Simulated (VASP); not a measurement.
Given:

```yaml
crystal:
  lattice:
    - [2.01896, -3.49695, 0.00000]
    - [2.01896, 3.49695, 0.00000]
    - [0.00000, 0.00000, 5.49646]
  atoms:
    - { symbol: Mn, position: [0.00000, 0.00000, 0.50000], spin: 3.0 }
    - { symbol: Mn, position: [0.00000, 0.00000, 0.00000], spin: 3.0 }
    - { symbol: Sb, position: [0.33333, 0.66667, 0.25000], spin: -0.1 }
    - { symbol: Sb, position: [0.66667, 0.33333, 0.75000], spin: -0.1 }
```

Computed with PBE GGA with D3 dispersion (zero damping), VASP's PBE PAW potentials (set 64) (plane waves; VASP). Numerical set-up: 520 eV cut-off, Gaussian smearing of 0.050 eV, potentials Mn_pv Sb.

Unless said otherwise, spin-orbit coupling is left out, though it shifts the bands of the heavy elements here.

Question: What does the run give for the cell moment, band gap (along the path) with the smallest direct gap where there is one?

Answer: 
| Quantity | Value |
|---|---|
| band gap (along the path) | none (metal, semimetal or under 0.01 eV) |
| cell moment | 6.05 μB |

Only differences to runs with the same potentials and settings are physical.

The compound is MnSb in the NiAs type structure. It was relaxed first, which changed the volume by -9 %.
